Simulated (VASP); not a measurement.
VASP runs on PbTiO$_{3}$ (space group Pm-3m) share one base input (PBEsol GGA, plane waves, VASP's PBE PAW potentials (set 64)) and change the settings named in each case.

**KPOINTS**
```
Automatic mesh
0
Gamma
4 4 4
0 0 0
```

### INCAR
```
! general
SYSTEM   =  PbTiO3
PREC     =  Accurate
ENCUT    =  400
LREAL    =  .FALSE.   ! projection in real space or not
LASPH    =  .TRUE.

! electronic loop
EDIFF    =  1E-6   ! SCF stop (eV)
NELM     =  100   ! most electronic steps
ALGO     =  Normal
LMAXMIX  =  4

! smearing
ISMEAR   =  -1
SIGMA    =  0.01

! functional
GGA      =  PS

! ions
ISIF     =  2   ! forces and stress, cell fixed

! output
LWAVE    =  .FALSE.
LCHARG   =  .FALSE.
```

File POSCAR:
```
PbTiO3
1.0
  3.9700000000   0.0000000000   0.0000000000
  0.0000000000   3.9700000000   0.0000000000
  0.0000000000   0.0000000000   3.9700000000
Ti Pb O
1 1 3
direct
  0.5000000000   0.5000000000   0.5000000000
  0.0000000000   0.0000000000   0.0000000000
  0.5000000000   0.0000000000   0.5000000000
  0.0000000000   0.5000000000   0.5000000000
  0.5000000000   0.5000000000   0.0000000000
```

POTCAR, in this order: Ti_sv Pb_d O (PBE.64 set). Program: vasp_std.

```csv
change,E(σ→0) (eV/atom),pressure (GPa)
base run,-7.9431,-11.47
"GGA removed, POTCAR Ti_sv Pb_d O (LDA.64 set)",-8.3566,-15.79
"GGA_COMPAT = .FALSE., LNONCOLLINEAR = .TRUE., LSORBIT = .TRUE., MAGMOM = 0.0 0.0 0.0 0.0 0.0 0.0 0.0 0.0 0.0 0.0 0.0 0.0 0.0 0.0 0.0, program vasp_ncl",-8.0045,?
KPOINTS 3×3×3 Γ-centred mesh,-7.9323,-11.18
"LDAU = .TRUE., LDAUJ = 0 0 0, LDAUL = 2 -1 -1, LDAUTYPE = 2, LDAUU = 4.0 0 0",-7.4080,-7.96
```

Question: Fill in the missing entries.

Answer: 
- GGA_COMPAT = .FALSE., LNONCOLLINEAR = .TRUE., LSORBIT = .TRUE., MAGMOM = 0.0 0.0 0.0 0.0 0.0 0.0 0.0 0.0 0.0 0.0 0.0 0.0 0.0 0.0 0.0, program vasp_ncl, pressure (GPa): -11.49

Energies of different potentials or functionals have different zeros.  Unless said otherwise, spin-orbit coupling is left out, though it shifts the bands of the heavy elements here. At 400 eV the pressure can carry a Pulay error.

Left out are runs that ran out of time, are held back, or changed the cell or the kind of run, fixed moments of cells without a moment, rows past the twelfth, gaps on odd meshes, pressures of charged cells and columns that move by less than the noise.

The structure is a typed PbTiO3 crystal (Pm-3m). The cell was not relaxed at this level.
